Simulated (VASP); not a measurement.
Level of theory: PBE GGA, VASP's PBE PAW potentials (set 64) (plane waves; VASP).

A VASP calculation is set up with these files.

**KPOINTS**
```
Regular mesh
0
Gamma
15 15 15
```

### POSCAR
```
BN
1
    0.0000000000     1.8314930000     1.8314930000
    1.8314930000     0.0000000000     1.8314930000
    1.8314930000     1.8314930000     0.0000000000
B N
1 1
Direct
  0.0000000000   0.0000000000   0.0000000000
  0.7500000000   0.7500000000   0.7500000000
```

### INCAR
```
GGA = PE
LCHARG = .FALSE.
ISIF = 2   # forces and stress, cell fixed
SYSTEM = BN
PREC = Accurate
LWAVE = .FALSE.
ISMEAR = 0   # Gaussian
ENCUT = 400
ALGO = Normal
LREAL = .FALSE.   # projection in real space or not
LASPH = .TRUE.   # aspherical one-centre terms
NELM = 100   # most electronic steps
SIGMA = 0.01
ISYM = 0
EDIFF = 1E-6
```

POTCAR, in this order: B N (PBE.64 set). Program: vasp_std.

Output of the run:

### OUTCAR
```
 ion  position               nearest neighbor table
   1  0.000  0.000  0.000-   2 1.59   2 1.59   2 1.59   2 1.59
   2  0.750  0.750  0.750-   1 1.59   1 1.59   1 1.59   1 1.59
 Subroutine IBZKPT returns following result:
 Found   1688 irreducible k-points:

 Following reciprocal coordinates:
            Coordinates               Weight
  0.000000  0.000000  0.000000      1.000000
  0.066667  0.000000  0.000000      2.000000
  0.000000  0.066667  0.000000      2.000000
  0.000000  0.000000  0.066667      2.000000
  0.066667  0.066667  0.066667      2.000000
  0.133333  0.000000  0.000000      2.000000
  0.000000  0.133333  0.000000      2.000000
  0.000000  0.000000  0.133333      2.000000
  0.133333  0.133333  0.133333      2.000000
  0.200000  0.000000  0.000000      2.000000
  0.000000  0.200000  0.000000      2.000000
  0.000000  0.000000  0.200000      2.000000
  0.200000  0.200000  0.200000      2.000000
  0.266667  0.000000  0.000000      2.000000
  0.000000  0.266667  0.000000      2.000000
  0.000000  0.000000  0.266667      2.000000
  0.266667  0.266667  0.266667      2.000000
...
```

OSZICAR:
```
       N       E                     dE             d eps       ncg     rms          rms(c)
DAV:   1     0.533601100366E+00    0.53360E+00   -0.45445E+03 29608   0.805E+02
DAV:   2    -0.182324907314E+02   -0.18766E+02   -0.18306E+02 37584   0.128E+02
DAV:   3    -0.183343499239E+02   -0.10186E+00   -0.10186E+00 31720   0.120E+01
DAV:   4    -0.183344297441E+02   -0.79820E-04   -0.79820E-04 37520   0.294E-01
DAV:   5    -0.183344297691E+02   -0.24994E-07   -0.24994E-07 29912   0.388E-03    0.648E+00
DAV:   6    -0.175130889870E+02    0.82134E+00   -0.34239E+00 30144   0.128E+01    0.324E+00
DAV:   7    -0.174515510044E+02    0.61538E-01   -0.74355E-02 36040   0.268E+00    0.192E+00
DAV:   8    -0.174382165765E+02    0.13334E-01   -0.39889E-02 31896   0.179E+00    0.168E-01
DAV:   9    -0.174383709035E+02   -0.15433E-03   -0.64627E-04 28016   0.239E-01    0.747E-02
DAV:  10    -0.174384575581E+02   -0.86655E-04   -0.14336E-04 39168   0.117E-01    0.151E-02
DAV:  11    -0.174384632325E+02   -0.56744E-05   -0.10469E-05 31136   0.298E-02    0.815E-03
DAV:  12    -0.174384631599E+02    0.72623E-07   -0.18389E-06 15320   0.996E-03
   1 F= -.17438463E+02 E0= -.17438463E+02  d E =-.278951E-35
```

### OUTCAR
```
------------------------ aborting loop because EDIFF is reached ----------------------------------------
  FORCE on cell =-STRESS in cart. coord.  units (eV):
  Direction    XX          YY          ZZ          XY          YZ          ZX
  --------------------------------------------------------------------------------------
  Total       -1.2943479     -1.2943480     -1.2943480     -0.0000011     -0.0000011     -0.0000012
  in kB     -168.7779994   -168.7780083   -168.7780083     -0.0001415     -0.0001375     -0.0001516
  external PRESSURE =    -168.7780053 kB  Pullay stress =       0.0000000 kB
  volume of cell :       12.29
      direct lattice vectors                 reciprocal lattice vectors
     0.000000000  1.831493000  1.831493000    -0.273001316  0.273001316  0.273001316
     1.831493000  0.000000000  1.831493000     0.273001316 -0.273001316  0.273001316
     1.831493000  1.831493000  0.000000000     0.273001316  0.273001316 -0.273001316
  FREE ENERGIE OF THE ION-ELECTRON SYSTEM (eV)
  ---------------------------------------------------
  free  energy   TOTEN  =       -17.4384631599 eV

  energy  without entropy=      -17.4384631599  energy(sigma->0) =      -17.43846316
```
(Selected blocks of OUTCAR.)

At this cut-off the stress carries a Pulay error, which pulls relaxed volumes low.

The structure is zincblende BN from a computed database's entry, with the cell stretched and not relaxed; how it stands against other phases isn't given here. The negative pressure comes from the stretch as well as from the Pulay error. The run is one of a series of settings (ISYM = 0 against the base run), some of them coarse on purpose.
